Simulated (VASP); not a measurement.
Data:

```
CELL_PARAMETERS angstrom
      4.04210     0.00000     0.00000
      0.00000     4.04210     0.00000
      0.00000     0.00000    26.50234
ATOMIC_POSITIONS crystal
  Ca 0.00000 0.50000 0.33823
  Ca 0.50000 0.00000 0.44608
  Ca 0.00000 0.50000 0.55392
  Ca 0.50000 0.00000 0.66177
  S  0.00000 0.50000 0.44608
  S  0.50000 0.00000 0.33823
  S  0.00000 0.50000 0.66177
  S  0.50000 0.00000 0.55392
```

These are PBE GGA, VASP's PBE PAW potentials (set 64) (plane waves; VASP) values and carry that method's errors. Run with PREC = Normal, EDIFF = 1E-5, 400 eV cut-off, 5×5×1 Γ-centred mesh, Gaussian smearing of 0.050 eV, potentials Ca_sv S.

The ions are relaxed. What does this cell relax into?

```
CELL_PARAMETERS angstrom
      4.04210     0.00000     0.00000
      0.00000     4.04210     0.00000
      0.00000     0.00000    26.50234
ATOMIC_POSITIONS crystal
  Ca 0.00000 0.50000 0.34089
  Ca 0.50000 0.00000 0.44493
  Ca 0.00000 0.50000 0.55507
  Ca 0.50000 0.00000 0.65911
  S  0.00000 0.50000 0.44643
  S  0.50000 0.00000 0.33661
  S  0.00000 0.50000 0.66339
  S  0.50000 0.00000 0.55357
```

How much energy does the relaxation gain?

The energy (σ→0) changes by -5.3 meV/atom, in 6 ionic steps.

The cell is a thin slab with vacuum, built from CaS (rock salt): (100) face.
